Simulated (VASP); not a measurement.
# Li2MgH4 (I4/mmm) in VASP: notebook, part 2 of 2

VASP 6.6.1. Earlier steps stand in the parts before.

### 3 Relaxation of cell and atoms, PBE

Contents of INCAR:

```
SYSTEM = Li2MgH4
PREC = Accurate
ENCUT = 600
EDIFF = 1E-7
ISMEAR = 0
SIGMA = 0.1
LREAL = .FALSE.
LASPH = .TRUE.
NELM = 100
ALGO = Normal
ISIF = 3
LWAVE = .FALSE.
LCHARG = .FALSE.
GGA = PE
IBRION = 2
NSW = 100
EDIFFG = -0.01
```

Contents of KPOINTS:

```
regular mesh
0
G
  16 16 16
  0 0 0
```

Contents of POSCAR:

```
Li2MgH4
1.0
   -1.7453100211      1.7453100211      5.0513972731
    1.7453100211     -1.7453100211      5.0513972731
    1.7453100211      1.7453100211     -5.0513972731
Li Mg H
2 1 4
Direct
    0.1842782765      0.1842782765      0.0000000000
    0.8157217235      0.8157217235      0.0000000000
    0.5000000000      0.5000000000      0.0000000000
    0.8791556377      0.3791556377      0.5000000000
    0.3791556377      0.8791556377      0.5000000000
    0.1208443623      0.6208443623      0.5000000000
    0.6208443623      0.1208443623      0.5000000000
```

Potentials or basis: VASP PAW PBE potentials, release 64 (Li_sv, Mg, H).

Started as:

```console
$ cat potpaw_PBE.64/Li_sv/POTCAR potpaw_PBE.64/Mg/POTCAR potpaw_PBE.64/H/POTCAR > POTCAR
$ mpirun -np 1 vasp_std > vasp.out
```

Wall time 15 min (1 thread of Intel Xeon 6975P-C (Granite Rapids), shared host); peak memory 0.56 GiB.

The run converged. Its results:

* Free energy: -20.0020 eV
* Relaxed volume: 8.71 Å³/atom
* Relaxed cell: a = 5.624 Å, b = 5.624 Å, c = 5.624 Å, α = 144.06°, β = 144.06°, γ = 51.74°
* Space group after relaxing (to 0.05 Å): I4/mmm (No. 139)
* Energy gained by relaxing: 0.2 meV/atom
* Ionic steps: 3
* Pressure after relaxing: 0.1 GPa
* Largest force after relaxing: 0.008 eV/Å
* Band gap on the k mesh: zero (band 6 reaches 3.11 eV, above the bottom of band 7 at 2.07 eV)

Forces on the atoms (eV/Å):
```
Li   0.000  0.000 -0.006
Li   0.000  0.000  0.006
Mg   0.000  0.000  0.000
H    0.000  0.000  0.008
H    0.000  0.000  0.008
H    0.000  0.000 -0.008
H    0.000  0.000 -0.008
```

Step by step:
| step | energy change (eV) | largest force (eV/Å) | pressure (GPa) | volume (Å³) |
| --- | --- | --- | --- | --- |
| 1 | 0.0000 | 0.0156 | -0.40 | 61.55 |
| 2 | -0.0009 | 0.0127 | -0.26 | 61.35 |
| 3 | -0.0017 | 0.0079 | 0.06 | 60.94 |

Final structure:
```
Li Mg H
1.0
    -1.73513    1.73513    5.06045
     1.73513   -1.73513    5.06045
     1.73513    1.73513   -5.06045
Li Mg H
2 1 4
Direct
  0.18405 0.18405 0.00000
  0.81595 0.81595 0.00000
  0.50000 0.50000 0.00000
  0.87921 0.37921 0.50000
  0.37921 0.87921 0.50000
  0.12079 0.62079 0.50000
  0.62079 0.12079 0.50000
```

Levels at points of the mesh, in eV from the Fermi level:
```tsv
k point	band 3	band 4	band 5	band 6	band 7	band 8	band 9	band 10
(0.00, 0.00, 0.00)	-8.72	-5.36	-1.23	-0.56	-0.43	4.74	4.74	5.31
(0.50, 0.00, 0.00)	-6.37	-5.76	-4.32	-3.39	3.30	3.83	5.94	6.68
(0.50, 0.50, 0.00)	-5.52	-4.48	-4.28	-2.51	0.03	1.41	1.84	4.02
(0.50, 0.50, 0.50)	-8.09	-6.87	-1.94	0.60	3.53	3.66	3.66	4.60
```

Caveat: the cutoff is under 1.25 times the usual one of these potentials, so pressure, stress and relaxed cells hold a basis-set (Pulay) error.

### 4 Single point, PBE

Contents of INCAR:

```
PREC = Accurate
ENCUT = 520
EDIFF = 1E-6
ISMEAR = 0
SIGMA = 0.1
LREAL = False
LASPH = True
NELM = 100
ALGO = Normal
ISIF = 2
LWAVE = False
LCHARG = False
GGA = PE
NBANDS = 15
```

Contents of KPOINTS:

```
regular mesh
0
Gamma
  6 6 6
```

POSCAR is that of step 3.

Potentials or basis: VASP PAW PBE potentials, release 64 (Li_sv, Mg, H).

Started as:

```console
$ cat potpaw_PBE.64/Li_sv/POTCAR potpaw_PBE.64/Mg/POTCAR potpaw_PBE.64/H/POTCAR > POTCAR
$ mpirun -np 1 vasp_std > vasp.out
```

OUTCAR:

```text
PREC = Accurate
   ENCUT = 520
   EDIFF = 1E-6
   ISMEAR = 0
   LREAL = False
   LASPH = True
   NELM = 100
   ISIF = 2
   GGA = PE

 ion  position               nearest neighbor table
   1  0.184  0.184  0.000-   3 3.09   3 3.09   3 3.09   3 3.09
   2  0.816  0.816  0.000-   3 3.09   3 3.09   3 3.09   3 3.09
   3  0.500  0.500  0.000-   6 2.13   7 2.13   4 2.13   5 2.13   6 2.13   7 2.13   5 2.13   4 2.13
                             1 3.09   1 3.09   2 3.09   2 3.09   1 3.09   2 3.09   1 3.09   2 3.09
   4  0.879  0.379  0.500-   3 2.13   3 2.13
   5  0.379  0.879  0.500-   3 2.13   3 2.13
   6  0.121  0.621  0.500-   3 2.13   3 2.13
[... 644 lines left out ...]
  Total       -0.1093438     -0.1093438     -0.0975963      0.0000000      0.0000000      0.0000000
  in kB       -2.8463474     -2.8463474     -2.5405471      0.0000000      0.0000000      0.0000000
  external PRESSURE =      -2.7444140 kB  Pullay stress =       0.0000000 kB

 VOLUME and BASIS-vectors are now :
 -----------------------------------------------------------------------------
  energy-cutoff  :      520.00
  volume of cell :       61.55
      direct lattice vectors                 reciprocal lattice vectors
    -1.745310021  1.745310021  5.051397273     0.000000000  0.286482054  0.098982514
     1.745310021 -1.745310021  5.051397273     0.286482054  0.000000000  0.098982514
     1.745310021  1.745310021 -5.051397273     0.286482054  0.286482054  0.000000000

 POSITION                                       TOTAL-FORCE (eV/Angst)
 -----------------------------------------------------------------------------------
      0.00000      0.00000      1.86173         0.000000      0.000000      0.002441
      0.00000      0.00000      8.24107        -0.000000     -0.000000     -0.002441
      0.00000      0.00000      5.05140         0.000000      0.000000     -0.000000
      0.00000      1.74531      3.83053        -0.000000      0.000000      0.007822
      1.74531      0.00000      3.83053         0.000000     -0.000000      0.007822
      1.74531      0.00000      1.22087         0.000000     -0.000000     -0.007822
      0.00000      1.74531      1.22087        -0.000000      0.000000     -0.007822
 -----------------------------------------------------------------------------------
    total drift:                               -0.000000     -0.000000      0.000000

  FREE ENERGIE OF THE ION-ELECTRON SYSTEM (eV)
  ---------------------------------------------------
  free  energy   TOTEN  =       -19.9970097076 eV

  energy  without entropy=      -19.9942569702  energy(sigma->0) =      -19.99563334
```

Wall time 46 s (1 thread of Intel Xeon 6975P-C (Granite Rapids), shared host); peak memory 0.26 GiB.

Results:

| Quantity | Value |
| --- | --- |
| Free energy | -19.9970 eV |
| Largest force | 0.008 eV/Å |
| Band gap on the k mesh | zero (band 6 reaches 3.06 eV, above the bottom of band 7 at 2.10 eV) |

Forces on the atoms (eV/Å):
```
Li   0.000  0.000  0.002
Li   0.000  0.000 -0.002
Mg   0.000  0.000  0.000
H    0.000  0.000  0.008
H    0.000  0.000  0.008
H    0.000  0.000 -0.008
H    0.000  0.000 -0.008
```

Levels at points of the mesh, in eV from the Fermi level:
| k point | band 2 | band 3 | band 4 | band 5 | band 6 | band 7 | band 8 | band 9 | band 10 | band 11 |
| --- | --- | --- | --- | --- | --- | --- | --- | --- | --- | --- |
| (0.00, 0.00, 0.00) | -46.56 | -8.62 | -5.23 | -1.20 | -0.54 | -0.33 | 4.71 | 4.71 | 5.28 | 5.28 |
| (0.50, 0.00, 0.00) | -46.57 | -6.29 | -5.68 | -4.22 | -3.31 | 3.38 | 3.91 | 5.87 | 6.63 | 6.91 |
| (0.50, 0.50, 0.00) | -46.57 | -5.46 | -4.41 | -4.21 | -2.42 | 0.03 | 1.46 | 1.85 | 4.07 | 6.14 |
| (0.50, 0.50, 0.50) | -46.56 | -7.97 | -6.77 | -1.92 | 0.64 | 3.63 | 3.63 | 3.66 | 4.72 | 8.25 |

Caveat: the k points lie up to 0.42 Å⁻¹ apart; the cutoff is under 1.25 times the usual one of these potentials, so pressure, stress and relaxed cells hold a basis-set (Pulay) error.

### 5 Overview

```tsv
task	cell	k mesh	cutoff (eV)	gap on the mesh (eV)	largest force (eV/Å)
single point	a = 5.648 Å, angles 144.1, 144.1, 51.6°, 7 atoms	16 × 16 × 16	520	none	-
relaxation of cell and atoms	relaxed from a = 5.622 Å, angles 143.8, 143.8, 52.1°, 7 atoms	16 × 16 × 16	600	none	0.01
single point	a = 5.622 Å, angles 143.8, 143.8, 52.1°, 7 atoms	6 × 6 × 6	520	none	0.01
```

Alike in all rows: level PBE; potentials or basis VASP PAW PBE potentials, release 64 (Li_sv, Mg, H); no spin polarisation; smearing gaussian 0.1 eV.

Caveats: some runs use coarse meshes; the cutoff is under 1.25 times the usual one of these potentials, so pressure, stress and relaxed cells hold a basis-set (Pulay) error.

Total energies depend on the potentials used, so only differences within one code and one set of settings carry meaning.
